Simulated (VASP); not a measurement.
VASP runs on ZrN (space group Fm-3m) share one base input (PBE GGA, plane waves, VASP's PBE PAW potentials (set 64)) and change the settings named in each case.

File KPOINTS:
```
Regular mesh
0
G
8 8 8
```

POSCAR:
```
ZrN
1
    0.0000000000     2.3399210000     2.3399210000
    2.3399210000     0.0000000000     2.3399210000
    2.3399210000     2.3399210000     0.0000000000
Zr N
1 1
Direct
  0.5000000000   0.5000000000   0.5000000000
  0.0000000000   0.0000000000   0.0000000000
```

### INCAR
```
# general
SYSTEM  = ZrN
PREC    = Accurate
ENCUT   = 400
LREAL   = .FALSE.
LASPH   = .TRUE.   # aspherical one-centre terms

# electronic loop
EDIFF   = 1E-6   # SCF stop (eV)
NELM    = 100   # most electronic steps
ALGO    = Normal   # blocked Davidson
LMAXMIX = 4   # l cut-off of mixed one-centre charges

# smearing
ISMEAR  = -1   # Fermi-Dirac
SIGMA   = 0.05   # width (eV)

# functional
GGA     = PE   # PBE

# ions
ISIF    = 2   # forces and stress, cell fixed

# output
LWAVE   = .FALSE.
LCHARG  = .FALSE.
```

POTCAR, in this order: Zr_sv N (PBE.64 set). Program: vasp_std.

```tsv
change	E(σ→0) (eV/atom)	pressure (GPa)	−TS (eV)
base run	-10.1526	-14.49	-0.0102
GGA = PS	-10.7079	-20.89	-0.0103
GGA_COMPAT = .FALSE., LNONCOLLINEAR = .TRUE., LSORBIT = .TRUE., MAGMOM = 0.0 0.0 0.0 0.0 0.0 0.0, program vasp_ncl	-10.1870	-14.50	-0.0100
KPOINTS 5×5×5 Γ-centred mesh	-10.1661	-14.75	-0.0140
```
 Energies of different potentials or functionals have different zeros.  At 400 eV the pressure can carry a Pulay error.

Left out are runs that ran out of time, are held back, or changed the cell or the kind of run, fixed moments of cells without a moment, rows past the twelfth, gaps on odd meshes, pressures of charged cells and columns that move by less than the noise.

The structure comes from a computed database's ZrN entry; how it stands against other phases isn't given here. The cell was not relaxed at this level, its lattice was scaled by up to 2.5 %.
